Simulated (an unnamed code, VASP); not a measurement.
**YAuO3 in two plane-wave programs**

Wanted: the spread between two codes on one cell, functional and k mesh. The cell is generated by rule, not measured, and may not be a known phase. The cell is taken from a series of runs on this material, whose earlier steps may have relaxed, scaled, displaced or heated it; both programs get it as it stands.

Program: the unnamed code. Level of theory: plane waves, with VASP 6.6.1 beside it; PBEsol. Results are calculated unless marked as measured.

The structure was built from a prototype and need not be the compound's stable phase.

## 1. The structure

The structure is cubic, space group Pm-3m (No. 221). Conventional cell: a = 4.465 Å, b = 4.465 Å, c = 4.465 Å, α = 90.00°, β = 90.00°, γ = 90.00°. Nearest to Y lie 12 O at 3.16 Å. Au has 6 O at 2.23 Å nearest. O has 2 Au at 2.23 Å and 4 Y at 3.16 Å nearest. Farther neighbours and most contacts between anions are not listed.

## 2. VASP: relaxation of cell and atoms, PBEsol

The relaxed volume is the usual yardstick between codes: in a stiff, nearly cubic crystal its relative difference is about their pressure difference at one cell divided by the bulk modulus.

Lines of VASP's logs that name or quote its potential files are left out.

INCAR reads:

```
ALGO = Normal
EDIFF = 1E-6
EDIFFG = -0.01
ENCUT = 600
GGA = PS
IBRION = 2
ISIF = 3
ISMEAR = -1
LASPH = T
LCHARG = F
LREAL = F
LWAVE = F
NELM = 100
NSW = 100
PREC = Accurate
SIGMA = 0.02
```

POSCAR reads:

```
YAuO3
1.0
    4.4649000000      0.0000000000      0.0000000000
    0.0000000000      4.4649000000      0.0000000000
    0.0000000000      0.0000000000      4.4649000000
Y Au O
1 1 3
Direct
    0.0000000000      0.0000000000      0.0000000000
    0.5000000000      0.5000000000      0.5000000000
    0.5000000000      0.5000000000      0.0000000000
    0.5000000000      0.0000000000      0.5000000000
    0.0000000000      0.5000000000      0.5000000000
```

KPOINTS reads:

```
k-points
0
Gamma
  6 6 6
```

The projector-augmented-wave data sets are Y_sv, Au and O (PBE family, release 64).

Run with:

```
$ mpirun -np 1 vasp_std > vasp.out
```

Numbers of over 12 decimals in the logs are rounded to 6 here.

The program printed:

```text
[banner, memory and clock lines left out]
POSCAR found type information on POSCAR Y AuO
 POSCAR found :  3 types and       5 ions
|                                                                             |
|                                                                             |
|     You enforced a specific xc type in the INCAR file but a different       |
|     [... a line on the potential file left out ...]
|     I HOPE YOU KNOW WHAT YOU ARE DOING!                                     |
|                                                                             |

 LDA part: xc-table for (Slater+PW92), standard interpolation
 POSCAR, INCAR and KPOINTS ok, starting setup
 FFT: planning ... GRIDC
 FFT: planning ... GRID_SOFT
 FFT: planning ... GRID
 WAVECAR not read
 entering main loop
N       E                     dE             d eps       ncg     rms          rms(c)
DAV:   1     0.262866715142E+03    0.26287E+03   -0.22889E+04   960   0.178E+03
DAV:   2    -0.176144648261E+02   -0.28048E+03   -0.27582E+03  1144   0.351E+02
DAV:   3    -0.379180166086E+02   -0.20304E+02   -0.20120E+02  1328   0.891E+01
DAV:   4    -0.385989707061E+02   -0.68095E+00   -0.68038E+00  1448   0.144E+01
DAV:   5    -0.386103110739E+02   -0.11340E-01   -0.11335E-01  1288   0.176E+00    0.203E+01
DAV:   6    -0.312946348781E+02    0.73157E+01   -0.53300E+01  1192   0.518E+01    0.200E+01
DAV:   7    -0.301134780326E+02    0.11812E+01   -0.71196E+00  1264   0.207E+01    0.117E+01
DAV:   8    -0.298168722750E+02    0.29661E+00   -0.17387E+00  1192   0.847E+00    0.482E+00
DAV:   9    -0.298118921367E+02    0.49801E-02   -0.48299E-01  1624   0.265E+00    0.152E+00
DAV:  10    -0.297945837589E+02    0.17308E-01   -0.16421E-01  1216   0.150E+00    0.538E-01
DAV:  11    -0.297936598555E+02    0.92390E-03   -0.82430E-03  1304   0.448E-01    0.221E-01
DAV:  12    -0.297936660025E+02   -0.61470E-05   -0.16074E-03  1336   0.163E-01    0.749E-02
DAV:  13    -0.297936460396E+02    0.19963E-04   -0.31039E-04  1392   0.737E-02    0.160E-02
DAV:  14    -0.297936461312E+02   -0.91538E-07   -0.63270E-06  1296   0.134E-02
   1 F= -.29793646E+02 E0= -.29791511E+02  d E =-.297936E+02
[...]
2 F= -.31157629E+02 E0= -.31155276E+02  d E =-.136398E+01
[...]
3 F= -.32076625E+02 E0= -.32074444E+02  d E =-.228298E+01
[...]
4 F= -.32076968E+02 E0= -.32074794E+02  d E =-.228332E+01
[...]
5 F= -.32076981E+02 E0= -.32074802E+02  d E =-.136555E-04
       N       E                     dE             d eps       ncg     rms          rms(c)
DAV:   1    -0.320783550235E+02   -0.13736E-02   -0.28602E-02  1160   0.135E+00    0.261E-01
DAV:   2    -0.320772853959E+02    0.10696E-02   -0.43897E-03  1160   0.412E-01    0.153E-01
DAV:   3    -0.320771423985E+02    0.14300E-03   -0.43146E-04  1384   0.172E-01    0.118E-01
DAV:   4    -0.320771245350E+02    0.17864E-04   -0.10177E-04  1496   0.542E-02    0.610E-02
DAV:   5    -0.320771314570E+02   -0.69221E-05   -0.21478E-05  1624   0.164E-02    0.257E-02
DAV:   6    -0.320771350378E+02   -0.35808E-05   -0.27159E-06  1072   0.829E-03    0.394E-03
DAV:   7    -0.320771351893E+02   -0.15149E-06   -0.39454E-07   584   0.420E-03
   6 F= -.32077135E+02 E0= -.32074959E+02  d E =-.167536E-03
[... lines that VASP prints between these steps are left out, but for these:]
 ZBRENT: interpolating
 ZBRENT: accuracy reached
 reached required accuracy - stopping structural energy minimisation
```

From OUTCAR (step 2):

```text
 ion  position               nearest neighbor table
   1  0.000  0.000  0.000-   3 3.16   4 3.16   5 3.16   4 3.16   5 3.16   3 3.16   5 3.16   5 3.16
                             3 3.16   4 3.16   4 3.16   3 3.16   2 3.87   2 3.87   2 3.87   2 3.87
   2  0.500  0.500  0.500-   3 2.23   4 2.23   5 2.23   3 2.23   4 2.23   5 2.23   1 3.87   1 3.87
                             1 3.87   1 3.87   1 3.87   1 3.87   1 3.87   1 3.87
   3  0.500  0.500  0.000-   2 2.23   2 2.23   1 3.16   1 3.16   1 3.16   1 3.16
   4  0.500  0.000  0.500-   2 2.23   2 2.23   1 3.16   1 3.16   1 3.16   1 3.16
   5  0.000  0.500  0.500-   2 2.23   2 2.23   1 3.16   1 3.16   1 3.16   1 3.16

----------------------------------------------------------------------------------------

  volume of cell :      89.0093

  direct lattice vectors                    reciprocal lattice vectors
     4.464900000  0.000000000  0.000000000     0.223969182  0.000000000  0.000000000
     0.000000000  4.464900000  0.000000000     0.000000000  0.223969182  0.000000000
     0.000000000  0.000000000  4.464900000     0.000000000  0.000000000  0.223969182

 Following reciprocal coordinates:
            Coordinates               Weight
  0.000000  0.000000  0.000000      1.000000
  0.166667  0.000000  0.000000      6.000000
  0.333333  0.000000  0.000000      6.000000
  0.500000  0.000000  0.000000      3.000000
  0.166667  0.166667  0.000000     12.000000
  0.333333  0.166667  0.000000     24.000000
  0.500000  0.166667  0.000000     12.000000
  0.333333  0.333333  0.000000     12.000000
  0.500000  0.333333  0.000000     12.000000
  0.500000  0.500000  0.000000      3.000000
  0.166667  0.166667  0.166667      8.000000
  0.333333  0.166667  0.166667     24.000000
  0.500000  0.166667  0.166667     12.000000
  0.333333  0.333333  0.166667     24.000000
[...]
14       2.1529      2.00000
     15       2.3045      2.00000
     16       2.6955      2.00000
     17       3.1838      2.00000
     18       3.8683      2.00000
     19       4.0184      2.00000
     20       5.6261      2.00000
     21       7.0031      0.00000
     22       7.8484      0.00000
     23       7.9329      0.00000
     24       8.3144      0.00000

 k-point    13 :       0.5000    0.1667    0.1667
  band No.  band energies     occupation
      1     -38.6461      2.00000
      2     -18.5805      2.00000
      3     -18.4809      2.00000
      4     -18.4728      2.00000
      5     -13.0573      2.00000
      6     -12.5723      2.00000
      7     -12.4198      2.00000
      8      -2.7151      2.00000
      9      -0.9487      2.00000
     10      -0.6712      2.00000
     11      -0.6074      2.00000
     12      -0.5643      2.00000
     13       0.3443      2.00000
     14       2.0215      2.00000
     15       2.2961      2.00000
     16       2.4899      2.00000
     17       3.2184      2.00000
     18       4.2578      2.00000
     19       4.4392      2.00000
     20       5.5838      2.00000
     21       7.3808      0.00000
     22       8.0728      0.00000
     23       8.3437      0.00000
     24       8.7919      0.00000

 k-point    14 :       0.3333    0.3333    0.1667
  band No.  band energies     occupation
      1     -38.6451      2.00000
      2     -18.5408      2.00000
      3     -18.5284      2.00000
      4     -18.4726      2.00000
      5     -12.9872      2.00000
      6     -12.5031      2.00000
      7     -12.4372      2.00000
      8      -2.1107      2.00000
      9      -2.0731      2.00000
     10      -1.2355      2.00000
     11      -0.7394      2.00000
     12      -0.5147      2.00000
     13      -0.1381      2.00000
     14       2.2884      2.00000
     15       2.4973      2.00000
     16       3.2663      2.00000
     17       3.8014      2.00000
     18       3.9647      2.00000
     19       4.0363      2.00000
     20       6.1715      1.79475
     21       8.0600      0.00000
     22       8.1869      0.00000
     23       8.3185      0.00000
     24       8.3207      0.00000

 k-point    15 :       0.5000    0.3333    0.1667
  band No.  band energies     occupation
      1     -38.6442      2.00000
      2     -18.5605      2.00000
      3     -18.5264      2.00000
      4     -18.4690      2.00000
      5     -12.9158      2.00000
      6     -12.4669      2.00000
      7     -12.3814      2.00000
      8      -2.7215      2.00000
      9      -2.0749      2.00000
     10      -1.4835      2.00000
     11      -0.7501      2.00000
     12      -0.6670      2.00000
     13      -0.1770      2.00000
     14       2.3710      2.00000
     15       2.4297      2.00000
     16       3.3199      2.00000
     17       3.9406      2.00000
     18       4.1869      2.00000
     19       4.3643      2.00000
     20       6.1864      1.61178
     21       8.2167      0.00000
     22       8.3792      0.00000
     23       8.5711      0.00000
     24       8.6878      0.00000

------------------------ aborting loop because EDIFF is reached ----------------------------------------

  FORCE on cell =-STRESS in cart. coord.  units (eV):
  Direction    XX          YY          ZZ          XY          YZ          ZX
  --------------------------------------------------------------------------------------
  augment   102.79044   102.79044   102.79044     0.00000    -0.00000    -0.00000
  -------------------------------------------------------------------------------------
  Total       -0.0007810     -0.0007810     -0.0007810      0.0000000      0.0000000     -0.0000000
  in kB       -0.0186838     -0.0186838     -0.0186838      0.0000000      0.0000000     -0.0000000
  external PRESSURE =      -0.0186838 kB  Pullay stress =       0.0000000 kB

 VOLUME and BASIS-vectors are now :
 -----------------------------------------------------------------------------
  energy-cutoff  :      600.00
  volume of cell :       66.97
      direct lattice vectors                 reciprocal lattice vectors
     4.060981002 -0.000000000 -0.000000000     0.246245919 -0.000000000 -0.000000000
     0.000000000  4.060981002 -0.000000000     0.000000000  0.246245919 -0.000000000
     0.000000000  0.000000000  4.060981002     0.000000000  0.000000000  0.246245919

 POSITION                                       TOTAL-FORCE (eV/Angst)
 -----------------------------------------------------------------------------------
      0.00000      0.00000      0.00000        -0.000000     -0.000000      0.000000
      2.03049      2.03049      2.03049         0.000000      0.000000      0.000000
      2.03049      2.03049     -0.00000        -0.000000     -0.000000      0.000000
      2.03049      0.00000      2.03049        -0.000000      0.000000      0.000000
      0.00000      2.03049      2.03049         0.000000      0.000000      0.000000
 -----------------------------------------------------------------------------------
    total drift:                                0.000000      0.000000      0.000000

  FREE ENERGIE OF THE ION-ELECTRON SYSTEM (eV)
  ---------------------------------------------------
  free  energy   TOTEN  =       -32.0771351893 eV

  energy  without entropy=      -32.0727829006  energy(sigma->0) =      -32.07495904

 reached required accuracy - stopping structural energy minimisation

[... 5 further parts left out ...]
```

(Continued in part 2 of 2.)

[Lines on the potential files, build, host, timing and source positions are cut from VASP's logs without a mark.]

[Logs are printed without paths, hosts, clocks, repeated set-up lines and the standing remarks that a program may print on its own settings, such as how far it seeks lower states.]

[Hosts, paths, dates, database ids (printed as entryN), source tags and the programs' standing remarks are cut or masked in the printed files.]

[VASP runs that did not converge can be left out without a line of their own.]
